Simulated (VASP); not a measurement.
All values below come from modified Becke-Johnson potential (mBJ), VASP's PBE PAW potentials (set 64) (plane waves; VASP 6.6.1).

VASP ran on this input.

POSCAR:
```
InP
5.670890
  0.9999999533   0.0000000000   0.0000000000
  0.0000000000   0.7130154877   0.0000000000
  0.0000000000   0.0000000000   0.7524329739
In P
2 2
Cartesian
  0.0052235482   0.0000000000   0.0000000000
  0.5052235248   0.3565077439   0.3762164870
  0.2447764402   0.0000000000   0.3762164870
  0.7447764168   0.3565077439   0.0000000000
```

KPOINTS:
```
Automatic mesh
0
Gamma
4 5 5
0 0 0
```

**KPOINTS_OPT**
```
k-points along high-symmetry lines
15
Line-mode
Reciprocal
  0.000000   0.000000   0.000000 ! GAMMA
  0.500000   0.500000   0.000000 ! S

  0.000000   0.000000   0.000000 ! GAMMA
  0.000000   0.000000   0.500000 ! Z

  0.000000   0.000000   0.000000 ! GAMMA
  0.500000   0.000000   0.000000 ! X

  0.000000   0.000000   0.000000 ! GAMMA
  0.000000   0.500000   0.000000 ! Y

  0.000000   0.000000   0.000000 ! GAMMA
  0.500000   0.000000   0.500000 ! U

  0.000000   0.000000   0.000000 ! GAMMA
  0.000000   0.500000   0.500000 ! T

  0.500000   0.500000   0.000000 ! S
  0.500000   0.500000   0.500000 ! R

  0.000000   0.000000   0.500000 ! Z
  0.500000   0.500000   0.500000 ! R
```

### INCAR
```
SYSTEM = InP
PREC = Accurate
ENCUT = 400
EDIFF = 1E-6
NELM = 200
ALGO = Normal
LREAL = .FALSE.
LASPH = .TRUE.
ISMEAR = 0
SIGMA = 0.05
METAGGA = MBJ
LMIXTAU = .TRUE.
LMAXMIX = 4
LWAVE = .FALSE.
LCHARG = .FALSE.
LORBIT = 11
ISIF = 0
```

POTCAR, in this order: In_d P (PBE.64 set). Program: vasp_std. Read from the step before: WAVECAR.

The resulting files:

File OSZICAR:
```
       N       E                     dE             d eps       ncg     rms          rms(c)
DAV:   1     0.615747295403E+03    0.61575E+03   -0.17854E+00  1566   0.182E+01    0.208E+00
DAV:   2     0.615361094579E+03   -0.38620E+00   -0.29122E+00  1188   0.143E+01    0.496E+00
DAV:   3     0.615419751175E+03    0.58657E-01   -0.10618E-01  1428   0.237E+00    0.497E+00
DAV:   4     0.615382215873E+03   -0.37535E-01   -0.73866E-03  1842   0.412E-01    0.521E+00
DAV:   5     0.615441482404E+03    0.59267E-01   -0.55105E-04  1546   0.154E-01    0.497E+00
DAV:   6     0.616888834515E+03    0.14474E+01   -0.79188E-01  1338   0.541E+00    0.520E+00
DAV:   7     0.616872384641E+03   -0.16450E-01   -0.11083E-01  1236   0.222E+00    0.514E+00
DAV:   8     0.616853191496E+03   -0.19193E-01   -0.41060E-03  1442   0.381E-01    0.474E+00
DAV:   9     0.616898798449E+03    0.45607E-01   -0.24680E-03  1272   0.335E-01    0.390E+00
DAV:  10     0.617192981811E+03    0.29418E+00   -0.99632E-03  1578   0.118E+00    0.205E+00
DAV:  11     0.617206649200E+03    0.13667E-01   -0.40508E-03  1224   0.581E-01    0.210E+00
DAV:  12     0.617228385605E+03    0.21736E-01   -0.41345E-03  1402   0.457E-01    0.151E+00
DAV:  13     0.617213344423E+03   -0.15041E-01   -0.92226E-03  1474   0.467E-01    0.834E-01
DAV:  14     0.617127000325E+03   -0.86344E-01   -0.33246E-03  1278   0.443E-01    0.370E-01
DAV:  15     0.617090314086E+03   -0.36686E-01   -0.42139E-04  1392   0.161E-01    0.243E-01
DAV:  16     0.617131300995E+03    0.40987E-01   -0.88646E-04  1462   0.201E-01    0.221E-01
DAV:  17     0.617134391938E+03    0.30909E-02   -0.30494E-04  1200   0.148E-01    0.214E-01
DAV:  18     0.617146909386E+03    0.12517E-01   -0.15889E-04  1356   0.684E-02    0.158E-01
DAV:  19     0.617154722393E+03    0.78130E-02   -0.58966E-05  1268   0.520E-02    0.689E-02
DAV:  20     0.617154568346E+03   -0.15405E-03   -0.30869E-05  1384   0.324E-02    0.594E-02
DAV:  21     0.617158525296E+03    0.39569E-02   -0.13381E-05  1026   0.319E-02    0.498E-02
DAV:  22     0.617154629286E+03   -0.38960E-02   -0.11327E-05  1290   0.244E-02    0.166E-02
DAV:  23     0.617154181347E+03   -0.44794E-03   -0.18348E-06  1040   0.919E-03    0.104E-02
DAV:  24     0.617154860605E+03    0.67926E-03   -0.43396E-07   666   0.507E-03    0.943E-03
DAV:  25     0.617154109302E+03   -0.75130E-03   -0.44663E-07   678   0.437E-03    0.216E-03
DAV:  26     0.617154100463E+03   -0.88396E-05   -0.15505E-07   654   0.308E-03    0.371E-03
DAV:  27     0.617153842301E+03   -0.25816E-03   -0.43254E-08   642   0.242E-03    0.293E-03
DAV:  28     0.617153689971E+03   -0.15233E-03   -0.11983E-08   654   0.997E-04    0.132E-03
DAV:  29     0.617153558202E+03   -0.13177E-03   -0.81800E-09   630   0.817E-04    0.109E-03
DAV:  30     0.617153499067E+03   -0.59135E-04   -0.48076E-09   630   0.588E-04    0.768E-04
DAV:  31     0.617153468286E+03   -0.30781E-04   -0.25694E-09   624   0.433E-04    0.726E-04
DAV:  32     0.617153470027E+03    0.17416E-05   -0.16120E-09   630   0.325E-04    0.881E-04
DAV:  33     0.617153449746E+03   -0.20281E-04   -0.16543E-09   624   0.295E-04    0.462E-04
DAV:  34     0.617153446931E+03   -0.28147E-05   -0.90634E-10   630   0.245E-04    0.294E-04
DAV:  35     0.617153448241E+03    0.13092E-05   -0.61335E-10   624   0.191E-04    0.238E-04
DAV:  36     0.617153448168E+03   -0.72788E-07   -0.42213E-10   630   0.163E-04
   1 F= 0.61715345E+03 E0= 0.61715345E+03  d E =-.157719E-14
       N       E                     dE             ncg
       N       E                     dE             ncg
       N       E                     dE             ncg
       N       E                     dE             ncg
       N       E                     dE             ncg
```

OUTCAR:
```
------------------------ aborting loop because EDIFF is reached ----------------------------------------
  volume of cell :       97.84
      direct lattice vectors                 reciprocal lattice vectors
     5.670889735  0.000000000  0.000000000     0.176339172  0.000000000  0.000000000
     0.000000000  4.043432399  0.000000000     0.000000000  0.247314633  0.000000000
     0.000000000  0.000000000  4.266964628     0.000000000  0.000000000  0.234358634
  FREE ENERGIE OF THE ION-ELECTRON SYSTEM (eV)
  ---------------------------------------------------
  free  energy   TOTEN  =       617.1534481677 eV

  energy  without entropy=      617.1534481677  energy(sigma->0) =      617.15344817

     CMBJ =    1.0000

     CMBJA=   -0.0120

     CMBJB=    1.0230

     CMBJE=    0.5000

    CMBJ =    1.2230

 total charge

# of ion       s       p       d       tot
------------------------------------------
    1        0.756   0.807   9.927  11.491
    2        0.756   0.807   9.927  11.491
    3        0.999   1.570   0.000   2.569
    4        0.999   1.570   0.000   2.569
--------------------------------------------------
tot          3.510   4.754  19.854  28.118
```
(Selected blocks of OUTCAR.)

### OUTCAR
```
 val. band max:        5.5407682243   @ k =   0.0000   0.0000   0.0000

 cond. band min:       7.1559872867   @ k =   0.0000   0.0000   0.0000


 Fermi energy:         5.7952774770

 k-point     1 :       0.0000    0.0000    0.0000
  band No.  band energies     occupation
      1      -9.3085      2.00000
      2      -9.1343      2.00000
      3      -9.1220      2.00000
      4      -9.1143      2.00000
      5      -9.0334      2.00000
      6      -9.0046      2.00000
      7      -8.9876      2.00000
      8      -8.9332      2.00000
      9      -8.9189      2.00000
     10      -8.8795      2.00000
     11      -6.0818      2.00000
     12      -3.6053      2.00000
     13       0.0606      2.00000
     14       2.7516      2.00000
     15       3.3140      2.00000
     16       5.1792      2.00000
     17       5.4997      2.00000
     18       5.5408      2.00000
     19       7.1560      0.00000
     20       7.4638      0.00000
     21       8.4395      0.00000
     22       9.8998      0.00000

 k-point     2 :       0.2500    0.0000    0.0000
  band No.  band energies     occupation
      1      -9.2841      2.00000
      2      -9.1480      2.00000
      3      -9.1201      2.00000
      4      -9.1056      2.00000
      5      -9.0488      2.00000
      6      -9.0227      2.00000
      7      -8.9788      2.00000
      8      -8.9400      2.00000
      9      -8.9131      2.00000
     10      -8.8853      2.00000
     11      -5.8313      2.00000
     12      -4.1842      2.00000
     13       0.8647      2.00000
     14       3.0079      2.00000
     15       3.5579      2.00000
     16       4.2275      2.00000
     17       4.6522      2.00000
     18       5.0807      2.00000
     19       7.6821      0.00000
     20       8.3483      0.00000
     21       8.8172      0.00000
     22       9.5866      0.00000

 k-point     3 :       0.5000    0.0000    0.0000
  band No.  band energies     occupation
      1      -9.2205      2.00000
...
```

mBJ is a potential without an energy functional, so only the levels count. Unless said otherwise, spin-orbit coupling is left out, though it shifts the bands of the heavy elements here.

The compound is InP in the zinc blende structure. This cell stands for a (110) film without surfaces, compressed in the plane by roughly 3 % along a and b (not exactly equally, since a/b is 1.402 and not the cubic √2). The four-atom cell folds the primitive zone, so band edges that both lie at Γ here don't by themselves show a direct gap.
